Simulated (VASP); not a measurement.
# BHO₂: screened Coulomb integrals of an active space by constrained RPA against functional

BHO₂, molecule in box, 4 atoms in the cell.

| Functional | Screened U within a state, mean (eV) | Screened U' between states, mean (eV) | Screened J (eV) | Bare U within a state, mean (eV) | Bare U' between states, mean (eV) | Time (s) |
|---|---|---|---|---|---|---|
| LDA | 8.23 | 6.10 | 0.09 | 11.00 | 6.85 | 127 |
| PBE | 8.21 | 5.98 | 0.08 | 10.99 | 6.71 | 177 |
| r2SCAN | 8.42 | 6.10 | 0.09 | 11.10 | 6.77 | 184 |
| PBE0 | 8.55 | 5.96 | 0.07 | 10.98 | 6.45 | 148 |
| HSE06 | 8.45 | 5.93 | 0.07 | 11.00 | 6.50 | 154 |

Limits: the periodic box is only 5.9 Å wide at its narrowest and no larger one was tried, which matters most for the diffuse empty states among the targets.

## Input of the first row

INCAR.step1:
```
SYSTEM = BHO2
ENCUT = 420
PREC = Accurate
ISMEAR = -1
SIGMA = 0.02
LASPH = .TRUE.
EDIFF = 1E-7
GGA = CA
ALGO = Normal
NELM = 150
LWAVE = .TRUE.
LCHARG = .FALSE.
```

INCAR.step2, as INCAR.step1 but for:
```
- ALGO = Normal
- NELM = 150
+ ALGO = Exact
+ NELM = 1
+ NBANDS = 128
+ LOPTICS = .TRUE.
```

INCAR.step3:
```
SYSTEM = BHO2
ENCUT = 420
PREC = Accurate
ISMEAR = -1
SIGMA = 0.02
LASPH = .TRUE.
GGA = CA
ALGO = CRPA
NBANDS = 128
ENCUTGW = 90
PRECFOCK = Fast
LOCALIZED_BASIS = BLOCH
LWAVE = .FALSE.
LCHARG = .FALSE.
NCRPA_BANDS = 8 9
NTARGET_STATES = 8 9
```

KPOINTS:
```
k-points
0
Gamma
  1 1 1
```

POSCAR:
```
BHO2
1.0
    7.7200000000      0.0000000000      0.0000000000
    0.0000000000      5.8800000000      0.0000000000
    0.0000000000      0.0000000000      6.2100000000
O B H
2 1 1
Direct
    0.3240025900      0.5745748300      0.5977616800
    0.6312305700      0.4341836700      0.5462479900
    0.4705310900      0.5079932000      0.5687922600
    0.6759974100      0.4254251700      0.4022383200
```

Commands (each step's output is kept before the next begins):
```
cat potpaw_LDA.64/O_GW/POTCAR potpaw_LDA.64/B_GW/POTCAR potpaw_LDA.64/H_GW/POTCAR > POTCAR
cp INCAR.step1 INCAR
mpirun -np 4 vasp_std > vasp.out
cp INCAR.step2 INCAR
mpirun -np 4 vasp_std > vasp.out
cp INCAR.step3 INCAR
mpirun -np 4 vasp_std > vasp.out
```

Changes of the last row against the first:
```
(all steps)
- GGA = CA
+ GGA = PE
+ LHFCALC = True
+ HFSCREEN = 0.2
- cat potpaw_LDA.64/O_GW/POTCAR potpaw_LDA.64/B_GW/POTCAR potpaw_LDA.64/H_GW/POTCAR > POTCAR
+ cat potpaw_PBE.64/O_GW/POTCAR potpaw_PBE.64/B_GW/POTCAR potpaw_PBE.64/H_GW/POTCAR > POTCAR
```

VASP 6.6.1 took 127 s on 4 cores (Intel Xeon Platinum 8488C (Sapphire Rapids)), a shared host.
